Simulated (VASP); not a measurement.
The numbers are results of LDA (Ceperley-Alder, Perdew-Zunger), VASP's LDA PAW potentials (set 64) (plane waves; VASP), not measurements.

VASP input:

**POSCAR**
```
ZnSe
1.0
  3.8642359971   0.0000000000   0.0000000000
  0.0000000000   3.8642359971   0.0000000000
  0.0000000000   0.0000000000   5.7041776401
Zn Se
2 2
direct
  0.0000000000   0.0000000000   0.0000000000
  0.5000000000   0.5000000000   0.5000000000
  0.5000000000   0.0000000000   0.2500000000
  0.0000000000   0.5000000000   0.7500000000
```

KPOINTS:
```
Automatic
0
Gamma
6 6 4
```

**INCAR**
```
SYSTEM  =  ZnSe
PREC  =  Accurate; ENCUT  =  500; LREAL  =  .FALSE.
LASPH  =  .TRUE.
EDIFF  =  1E-6; NELM  =  100; ALGO  =  Normal
LMAXMIX  =  4
ISMEAR  =  0; SIGMA  =  0.05
IBRION  =  2; NSW  =  30; ISIF  =  3
EDIFFG  =  -0.01
LWAVE  =  .FALSE.; LCHARG  =  .FALSE.
LATTICE_CONSTRAINTS  =  .FALSE. .FALSE. .TRUE.
```

POTCAR, in this order: Zn Se (LDA.64 set). Program: vasp_std.

Output of the run:

File OUTCAR:
```
 ion  position               nearest neighbor table
   1  0.000  0.000  0.000-   3 2.40   4 2.40   4 2.40   3 2.40
   2  0.500  0.500  0.500-   3 2.40   4 2.40   3 2.40   4 2.40
   3  0.500  0.000  0.250-   1 2.40   2 2.40   2 2.40   1 2.40
   4  0.000  0.500  0.750-   1 2.40   2 2.40   1 2.40   2 2.40
  LATTYP: Found a simple tetragonal cell.
 ALAT       =     3.8642359971
 C/A-ratio  =     1.4761462924
 Subroutine PRICEL returns following result:
  LATTYP: Found a body centered tetragonal cell.
 ALAT       =     3.8642359971
 C/A-ratio  =     1.4761462924
 Subroutine GETGRP returns: Found  8 space group operations
The static configuration has the point symmetry D_2d.
The dynamic configuration has the point symmetry D_2d.
 Subroutine INISYM returns: Found  8 space group operations
 Subroutine IBZKPT returns following result:
 Found     30 irreducible k-points:

 Following reciprocal coordinates:
            Coordinates               Weight
  0.000000  0.000000  0.000000      1.000000
  0.166667  0.000000  0.000000      4.000000
  0.333333  0.000000  0.000000      4.000000
  0.500000  0.000000  0.000000      2.000000
  0.166667  0.166667  0.000000      4.000000
  0.333333  0.166667  0.000000      8.000000
  0.500000  0.166667  0.000000      4.000000
  0.333333  0.333333  0.000000      4.000000
  0.500000  0.333333  0.000000      4.000000
  0.500000  0.500000  0.000000      1.000000
  0.000000  0.000000  0.250000      2.000000
  0.166667  0.000000  0.250000      8.000000
  0.333333  0.000000  0.250000      8.000000
  0.500000  0.000000  0.250000      4.000000
  0.166667  0.166667  0.250000      8.000000
  0.333333  0.166667  0.250000     16.000000
  0.500000  0.166667  0.250000      8.000000
  0.333333  0.333333  0.250000      8.000000
  0.500000  0.333333  0.250000      8.000000
...
```

File OSZICAR:
```
       N       E                     dE             d eps       ncg     rms          rms(c)
DAV:   1     0.224695431985E+03    0.22470E+03   -0.17150E+04  1320   0.186E+03
DAV:   2     0.592563055099E+01   -0.21877E+03   -0.21400E+03  1368   0.366E+02
DAV:   3    -0.149193160235E+02   -0.20845E+02   -0.20634E+02  1572   0.113E+02
DAV:   4    -0.153477814074E+02   -0.42847E+00   -0.42802E+00  1452   0.161E+01
DAV:   5    -0.153513855733E+02   -0.36042E-02   -0.36037E-02  1568   0.146E+00    0.802E+00
DAV:   6    -0.147530786672E+02    0.59831E+00   -0.15732E+00  1706   0.375E+01    0.592E+00
DAV:   7    -0.147312067622E+02    0.21872E-01   -0.10902E+00  1398   0.663E+00    0.211E+00
DAV:   8    -0.147213035413E+02    0.99032E-02   -0.30173E-02  1698   0.240E+00    0.659E-01
DAV:   9    -0.147196682946E+02    0.16352E-02   -0.89438E-03  1800   0.155E+00    0.112E-01
DAV:  10    -0.147196618577E+02    0.64369E-05   -0.40946E-04  1602   0.327E-01    0.682E-02
DAV:  11    -0.147196782684E+02   -0.16411E-04   -0.10020E-04  1966   0.116E-01    0.942E-03
DAV:  12    -0.147196768282E+02    0.14403E-05   -0.20957E-05  1730   0.948E-02    0.373E-03
DAV:  13    -0.147196770032E+02   -0.17500E-06   -0.17811E-06   938   0.215E-02
   1 F= -.14719677E+02 E0= -.14719677E+02  d E =-.147197E+02
```

File OUTCAR:
```
------------------------ aborting loop because EDIFF is reached ----------------------------------------
  FORCE on cell =-STRESS in cart. coord.  units (eV):
  Direction    XX          YY          ZZ          XY          YZ          ZX
  --------------------------------------------------------------------------------------
  Total        1.0071078      1.0071078      0.0256460      0.0000000      0.0000000     -0.0000000
  in kB       18.9437613     18.9437613      0.4824038      0.0000000      0.0000000     -0.0000000
  external PRESSURE =      12.7899754 kB  Pullay stress =       0.0000000 kB
  volume of cell :       85.18
      direct lattice vectors                 reciprocal lattice vectors
     3.864235997  0.000000000  0.000000000     0.258783366  0.000000000  0.000000000
     0.000000000  3.864235997  0.000000000     0.000000000  0.258783366  0.000000000
     0.000000000  0.000000000  5.704177640     0.000000000  0.000000000  0.175310108
  FREE ENERGIE OF THE ION-ELECTRON SYSTEM (eV)
  ---------------------------------------------------
  free  energy   TOTEN  =       -14.7196770032 eV

  energy  without entropy=      -14.7196770032  energy(sigma->0) =      -14.71967700

 reached required accuracy - stopping structural energy minimisation
```
(Selected blocks of OUTCAR.)

The compound is ZnSe in the zinc blende structure. This cell is a film held at an in-plane strain of -2 % and -2 %.
